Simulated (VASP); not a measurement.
Calculation: r2SCAN meta-GGA, VASP's PBE PAW potentials (set 64) (plane waves; VASP).

VASP input:

KPOINTS:
```
Automatic mesh
0
Gamma
9 9 5
0 0 0
```

POSCAR:
```
TiTe2
1.0
  3.7180066050   0.0000000000   0.0000000000
 -1.8590033025   3.2198881628   0.0000000000
  0.0000000000   0.0000000000   6.3441218814
Ti Te
1 2
direct
  0.0000000000   0.0000000000   0.0000000000
  0.6666670000   0.3333330000   0.7309686587
  0.3333330000   0.6666670000   0.2690313413
```

### INCAR
```
LMAXMIX=4
LMIXTAU=T
EDIFF=1E-6   # SCF stop (eV)
SIGMA=0.1   # width (eV)
LCHARG=F
NELM=100
ENCUT=400   # plane-wave cut-off (eV)
ISIF=3   # ions, shape and volume
ISMEAR=1   # Methfessel-Paxton
IBRION=2   # conjugate gradients
ALGO=Normal
LREAL=F   # projection in real space or not
PREC=Accurate
NSW=60   # most ionic steps
METAGGA=R2SCAN
LWAVE=F
EDIFFG=-0.02   # ionic stop
LASPH=T   # aspherical one-centre terms
SYSTEM=TiTe2
```

POTCAR, in this order: Ti_sv Te (PBE.64 set). Program: vasp_std.

Output of the run:

**OSZICAR**
```
...
   4 F= -.66248591E+02 E0= -.66248363E+02  d E =-.203662E-01
       N       E                     dE             d eps       ncg     rms          rms(c)
DAV:   1    -0.663400253375E+02   -0.91435E-01   -0.37154E+00  1920   0.204E+01    0.267E+00
DAV:   2    -0.663662299929E+02   -0.26205E-01   -0.24293E+00  2056   0.123E+01    0.216E+00
DAV:   3    -0.662644328604E+02    0.10180E+00   -0.79879E-01  2040   0.551E+00    0.550E-01
DAV:   4    -0.662611762320E+02    0.32566E-02   -0.34326E-02  2088   0.135E+00    0.228E-01
DAV:   5    -0.662611349992E+02    0.41233E-04   -0.48865E-03  2016   0.556E-01    0.246E-01
DAV:   6    -0.662602667454E+02    0.86825E-03   -0.66472E-03  1640   0.723E-01    0.628E-02
DAV:   7    -0.662614964711E+02   -0.12297E-02   -0.48285E-03  1600   0.703E-01    0.572E-02
DAV:   8    -0.662616457309E+02   -0.14926E-03   -0.14609E-04  1776   0.136E-01    0.537E-02
DAV:   9    -0.662616197326E+02    0.25998E-04   -0.10315E-05  2192   0.288E-02    0.446E-02
DAV:  10    -0.662616386579E+02   -0.18925E-04   -0.14193E-04  1600   0.124E-01    0.929E-02
DAV:  11    -0.662616680167E+02   -0.29359E-04   -0.47066E-05  1616   0.693E-02    0.351E-02
DAV:  12    -0.662616687562E+02   -0.73949E-06   -0.29908E-06  1936   0.124E-02
   5 F= -.66261669E+02 E0= -.66261550E+02  d E =-.334443E-01
       N       E                     dE             d eps       ncg     rms          rms(c)
DAV:   1    -0.662981823824E+02   -0.36514E-01   -0.14070E+00  1632   0.129E+01    0.156E+00
DAV:   2    -0.663087440889E+02   -0.10562E-01   -0.88714E-01  2064   0.689E+00    0.141E+00
DAV:   3    -0.662711721751E+02    0.37572E-01   -0.31131E-01  2096   0.341E+00    0.393E-01
DAV:   4    -0.662692585267E+02    0.19136E-02   -0.11372E-02  2336   0.810E-01    0.207E-01
DAV:   5    -0.662690514021E+02    0.20712E-03   -0.37701E-03  1832   0.507E-01    0.130E-01
DAV:   6    -0.662689405353E+02    0.11087E-03   -0.46058E-03  1792   0.527E-01    0.401E-02
DAV:   7    -0.662695527962E+02   -0.61226E-03   -0.10483E-03  1720   0.259E-01    0.354E-02
DAV:   8    -0.662695835696E+02   -0.30773E-04   -0.76619E-05  1824   0.742E-02    0.113E-02
DAV:   9    -0.662695891665E+02   -0.55970E-05   -0.80726E-06  1992   0.275E-02    0.579E-03
DAV:  10    -0.662695848986E+02    0.42679E-05   -0.33810E-06  1648   0.197E-02    0.316E-03
DAV:  11    -0.662695890819E+02   -0.41833E-05   -0.25325E-06  1600   0.193E-02    0.130E-03
DAV:  12    -0.662695886974E+02    0.38448E-06   -0.22349E-07   832   0.567E-03
   6 F= -.66269589E+02 E0= -.66269532E+02  d E =-.791994E-02
       N       E                     dE             d eps       ncg     rms          rms(c)
DAV:   1    -0.663914068560E+02   -0.12182E+00   -0.55136E+00  1624   0.254E+01    0.320E+00
DAV:   2    -0.664501316201E+02   -0.58725E-01   -0.37539E+00  2120   0.142E+01    0.292E+00
DAV:   3    -0.662829942572E+02    0.16714E+00   -0.12237E+00  2152   0.685E+00    0.752E-01
DAV:   4    -0.662756643162E+02    0.73299E-02   -0.41242E-02  2232   0.151E+00    0.440E-01
DAV:   5    -0.662748334742E+02    0.83084E-03   -0.20057E-02  2000   0.110E+00    0.298E-01
DAV:   6    -0.662735730188E+02    0.12605E-02   -0.21275E-02  1840   0.111E+00    0.853E-02
DAV:   7    -0.662767356801E+02   -0.31627E-02   -0.50499E-03  1696   0.571E-01    0.665E-02
DAV:   8    -0.662768758820E+02   -0.14020E-03   -0.26575E-04  1888   0.138E-01    0.323E-02
DAV:   9    -0.662768994652E+02   -0.23583E-04   -0.31365E-05  1928   0.525E-02    0.133E-02
DAV:  10    -0.662768916815E+02    0.77836E-05   -0.64168E-06  1632   0.305E-02    0.602E-03
DAV:  11    -0.662768984147E+02   -0.67332E-05   -0.48802E-06  1648   0.280E-02    0.267E-03
DAV:  12    -0.662768981156E+02    0.29906E-06   -0.10251E-06  1024   0.125E-02
   7 F= -.66276898E+02 E0= -.66276975E+02  d E =-.152294E-01
       N       E                     dE             d eps       ncg     rms          rms(c)
DAV:   1    -0.662830830876E+02   -0.61847E-02   -0.29492E-01  1600   0.585E+00    0.699E-01
DAV:   2    -0.662836578669E+02   -0.57478E-03   -0.15617E-01  2032   0.292E+00    0.601E-01
DAV:   3    -0.662776949449E+02    0.59629E-02   -0.59428E-02  2120   0.148E+00    0.194E-01
DAV:   4    -0.662772060162E+02    0.48893E-03   -0.32668E-03  2272   0.434E-01    0.110E-01
DAV:   5    -0.662770906631E+02    0.11535E-03   -0.51560E-04  1816   0.195E-01    0.440E-02
DAV:   6    -0.662771345828E+02   -0.43920E-04   -0.72017E-04  1696   0.215E-01    0.148E-02
DAV:   7    -0.662772249610E+02   -0.90378E-04   -0.16710E-04  1816   0.107E-01    0.194E-02
DAV:   8    -0.662772289626E+02   -0.40016E-05   -0.14172E-05  1808   0.327E-02    0.805E-03
DAV:   9    -0.662772308705E+02   -0.19079E-05   -0.45895E-06  1872   0.195E-02    0.343E-03
DAV:  10    -0.662772296033E+02    0.12672E-05   -0.70251E-07   880   0.998E-03    0.219E-03
DAV:  11    -0.662772306115E+02   -0.10083E-05   -0.18857E-07   832   0.565E-03    0.430E-04
DAV:  12    -0.662772304718E+02    0.13974E-06   -0.48903E-08   808   0.234E-03
   8 F= -.66277230E+02 E0= -.66277337E+02  d E =-.155617E-01
       N       E                     dE             d eps       ncg     rms          rms(c)
DAV:   1    -0.662774439439E+02   -0.21333E-03   -0.10269E-02  1600   0.109E+00    0.129E-01
DAV:   2    -0.662774456529E+02   -0.17090E-05   -0.51456E-03  2032   0.530E-01    0.107E-01
DAV:   3    -0.662772581166E+02    0.18754E-03   -0.19583E-03  2120   0.269E-01    0.362E-02
DAV:   4    -0.662772425207E+02    0.15596E-04   -0.11902E-04  2272   0.823E-02    0.206E-02
DAV:   5    -0.662772384859E+02    0.40348E-05   -0.15740E-05  1848   0.344E-02    0.769E-03
DAV:   6    -0.662772389205E+02   -0.43467E-06   -0.22416E-05  1720   0.379E-02    0.293E-03
DAV:   7    -0.662772419894E+02   -0.30688E-05   -0.56257E-06  1704   0.193E-02    0.368E-03
DAV:   8    -0.662772414206E+02    0.56873E-06   -0.49918E-07   808   0.641E-03
   9 F= -.66277241E+02 E0= -.66277350E+02  d E =-.155727E-01
       N       E                     dE             d eps       ncg     rms          rms(c)
DAV:   1    -0.662792207884E+02   -0.19788E-02   -0.61738E-02  1632   0.294E+00    0.425E-01
DAV:   2    -0.662790448149E+02    0.17597E-03   -0.47361E-02  2096   0.176E+00    0.278E-01
DAV:   3    -0.662770941567E+02    0.19507E-02   -0.19777E-02  2168   0.856E-01    0.110E-01
DAV:   4    -0.662770181940E+02    0.75963E-04   -0.96163E-04  1664   0.257E-01    0.285E-02
DAV:   5    -0.662770333682E+02   -0.15174E-04   -0.11757E-04  2088   0.828E-02    0.254E-02
DAV:   6    -0.662770521029E+02   -0.18735E-04   -0.59801E-05  2088   0.563E-02    0.102E-02
DAV:   7    -0.662770603475E+02   -0.82446E-05   -0.30156E-05  1648   0.525E-02    0.753E-03
DAV:   8    -0.662770655098E+02   -0.51623E-05   -0.22578E-05  1624   0.415E-02    0.369E-03
DAV:   9    -0.662770677627E+02   -0.22530E-05   -0.38057E-06  1904   0.189E-02    0.358E-03
DAV:  10    -0.662770678037E+02   -0.40942E-07   -0.75204E-08   800   0.261E-03
  10 F= -.66277068E+02 E0= -.66277182E+02  d E =0.173617E-03
       N       E                     dE             d eps       ncg     rms          rms(c)
DAV:   1    -0.662783483704E+02   -0.12806E-02   -0.30200E-02  1632   0.206E+00    0.299E-01
DAV:   2    -0.662783016449E+02    0.46726E-04   -0.24109E-02  2104   0.125E+00    0.199E-01
DAV:   3    -0.662773124270E+02    0.98922E-03   -0.97522E-03  2152   0.601E-01    0.760E-02
DAV:   4    -0.662772793552E+02    0.33072E-04   -0.45009E-04  1656   0.176E-01    0.204E-02
DAV:   5    -0.662772782306E+02    0.11246E-05   -0.57548E-05  2104   0.583E-02    0.179E-02
DAV:   6    -0.662772808487E+02   -0.26181E-05   -0.28335E-05  2080   0.390E-02    0.725E-03
DAV:   7    -0.662772769227E+02    0.39260E-05   -0.14118E-05  1648   0.363E-02    0.525E-03
DAV:   8    -0.662772783230E+02   -0.14003E-05   -0.10992E-05  1616   0.290E-02    0.263E-03
DAV:   9    -0.662772787615E+02   -0.43846E-06   -0.18003E-06  1544   0.132E-02
  11 F= -.66277279E+02 E0= -.66277389E+02  d E =-.373408E-04
```

File OUTCAR:
```
------------------------ aborting loop because EDIFF is reached ----------------------------------------
  FORCE on cell =-STRESS in cart. coord.  units (eV):
  Direction    XX          YY          ZZ          XY          YZ          ZX
  --------------------------------------------------------------------------------------
  Total        0.0137888      0.0137888     -0.0014451      0.0000000      0.0000000      0.0000000
  in kB        0.2606190      0.2606190     -0.0273126      0.0000000      0.0000000      0.0000000
  external PRESSURE =       0.1646418 kB  Pullay stress =       0.0000000 kB
  volume of cell :       84.77
      direct lattice vectors                 reciprocal lattice vectors
     3.819037387 -0.000000000  0.000000000     0.261846088  0.151176910 -0.000000000
    -1.909518694  3.307383386 -0.000000000     0.000000000  0.302353820 -0.000000000
     0.000000000  0.000000000  6.711091247     0.000000000  0.000000000  0.149007064
 POSITION                                       TOTAL-FORCE (eV/Angst)
 -----------------------------------------------------------------------------------
      0.00000      0.00000      0.00000        -0.000000     -0.000000      0.000000
      1.90952      1.10246      5.02616         0.000000     -0.000000      0.003538
     -0.00000      2.20492      1.68493        -0.000000      0.000000     -0.003538
 -----------------------------------------------------------------------------------
    total drift:                                0.000000      0.000000      0.000000
  FREE ENERGIE OF THE ION-ELECTRON SYSTEM (eV)
  ---------------------------------------------------
  free  energy   TOTEN  =       -66.2772787615 eV

  energy  without entropy=      -66.2776101194  energy(sigma->0) =      -66.27738921

 reached required accuracy - stopping structural energy minimisation
```
(Selected blocks of OUTCAR.)

### CONTCAR
```
TiTe2
   1.00000000000000
     3.8190373870680081   -0.0000000000000000    0.0000000000000000
    -1.9095186935340041    3.3073833859540169   -0.0000000000000000
     0.0000000000000000    0.0000000000000000    6.7110912474892785
  Ti              Te
     1     2
Direct
     0.0000000000000000    0.0000000000000000    0.0000000000000000
     0.6666669999999968    0.3333330000000032    0.7489334640507569
     0.3333330000000032    0.6666669999999968    0.2510665359492433
```

Energy and stress use the plane-wave basis of the starting cell.

The structure comes from a computed database's TiTe2 entry (P-3m1); how it stands against other phases isn't given here. This run relaxes it. Symmetry was kept, so distortions that lower it aren't found. The start is a compressed cell (75.95 Å^3, at 3.76 GPa on the first step), not one already relaxed at this level.
